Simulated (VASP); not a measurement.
All values below come from LDA (Ceperley-Alder, Perdew-Zunger), VASP's LDA PAW potentials (set 64) (plane waves; VASP).

A VASP calculation is set up with these files.

### POSCAR
```
Ni3Si
3.4289690
  1.0000000030   0.0000000000   0.0000000000
  0.0000000000   1.0000000030   0.0000000000
  0.0000000000   0.0000000000   1.0000000030
Si Ni
1 3
Cart
  0.0000000000   0.0000000000   0.0000000000
  0.0000000000   0.5000000015   0.5000000015
  0.5000000015   0.0000000000   0.5000000015
  0.5000000015   0.5000000015   0.0000000000
```

### INCAR
```
# general
SYSTEM  = Ni3Si
PREC    = Accurate
ENCUT   = 520
LREAL   = .FALSE.
LASPH   = .TRUE.
ICHARG  = 11

# electronic loop
EDIFF   = 1E-7
NELM    = 100
ALGO    = Normal
LMAXMIX = 4

# smearing
ISMEAR  = 0
SIGMA   = 0.05

# output
LWAVE   = .FALSE.
LCHARG  = .FALSE.
LORBIT  = 11
```

**KPOINTS**
```
k-points along high-symmetry lines
15
Line-mode
Reciprocal
  0.000000   0.000000   0.000000 ! GAMMA
  0.000000   0.500000   0.000000 ! X

  0.000000   0.500000   0.000000 ! X
  0.500000   0.500000   0.000000 ! M

  0.500000   0.500000   0.000000 ! M
  0.000000   0.000000   0.000000 ! GAMMA

  0.000000   0.000000   0.000000 ! GAMMA
  0.500000   0.500000   0.500000 ! R

  0.500000   0.500000   0.500000 ! R
  0.000000   0.500000   0.000000 ! X

  0.500000   0.500000   0.500000 ! R
  0.500000   0.500000   0.000000 ! M
```

POTCAR, in this order: Si Ni (LDA.64 set). Program: vasp_std. Read from the step before: CHGCAR.

The run wrote:

**OSZICAR**
```
       N       E                     dE             d eps       ncg     rms          rms(c)
DAV:   1     0.192328821946E+03    0.19233E+03   -0.16102E+04  3820   0.225E+03
DAV:   2    -0.171216454022E+02   -0.20945E+03   -0.20252E+03  3785   0.373E+02
DAV:   3    -0.266371698161E+02   -0.95155E+01   -0.91339E+01  4075   0.107E+02
DAV:   4    -0.268419025340E+02   -0.20473E+00   -0.20409E+00  4348   0.134E+01
DAV:   5    -0.268500210411E+02   -0.81185E-02   -0.81161E-02  4870   0.246E+00
DAV:   6    -0.268503832877E+02   -0.36225E-03   -0.36223E-03  5106   0.464E-01
DAV:   7    -0.268503945960E+02   -0.11308E-04   -0.11308E-04  5026   0.636E-02
DAV:   8    -0.268503948519E+02   -0.25594E-06   -0.25568E-06  3565   0.672E-03
DAV:   9    -0.268503948531E+02   -0.11491E-08   -0.17732E-08  2795   0.133E-03
   1 F= -.26850395E+02 E0= -.26847819E+02  d E =-.515257E-02
```

**OUTCAR**
```
 val. band max:       11.4339263180   @ k =   0.3929   0.3929   0.3929

 cond. band min:      11.4478909913   @ k =   0.0714   0.5000   0.0000



 k-point     1 :       0.0000    0.0000    0.0000
  band No.  band energies     occupation
      1      -0.9292      2.00000
      2       6.1667      2.00000
      3       7.0010      2.00000
      4       7.0010      2.00000
      5       7.5441      2.00000
      6       7.5441      2.00000
      7       7.5441      2.00000
      8       9.7463      2.00000
      9       9.7463      2.00000
     10       9.7463      2.00000
     11      10.5496      2.00000
     12      10.5496      2.00000
     13      10.5496      2.00000
     14      10.8102      2.00000
     15      10.8102      2.00000
     16      11.1522      2.00000
     17      11.5051      0.06560
     18      11.5051      0.06560
     19      11.5051      0.06560
     20      16.9195      0.00000
     21      18.1736      0.00000

 k-point     2 :       0.0000    0.0357    0.0000
  band No.  band energies     occupation
      1      -0.9133      2.00000
      2       6.1722      2.00000
      3       6.9804      2.00000
      4       7.0125      2.00000
      5       7.5435      2.00000
      6       7.5435      2.00000
      7       7.5489      2.00000
      8       9.7089      2.00000
      9       9.7089      2.00000
     10       9.7409      2.00000
     11      10.4835      2.00000
     12      10.5689      2.00000
     13      10.5689      2.00000
     14      10.8106      2.00000
     15      10.8234      2.00000
     16      11.1452      2.00000
     17      11.5051      0.06553
     18      11.5362      0.00651
     19      11.5362      0.00651
     20      16.9622      0.00000
     21      18.1772      0.00000

 k-point     3 :       0.0000    0.0714    0.0000
  band No.  band energies     occupation
      1      -0.8659      2.00000
      2       6.1861      2.00000
      3       6.9193      2.00000
      4       7.0470      2.00000
...
```

The density is held fixed in this step, so its total energy and stress have no physical meaning. The compound is a metal in this run: the "val. band max" and "cond. band min" are only the sampled levels just below and above the Fermi level, not the edges of a gap.

The compound is Ni3Si in the L1_2 structure. It was relaxed first, which changed the volume by -7 %. The run is not spin-polarised, so no magnetic state was tried.
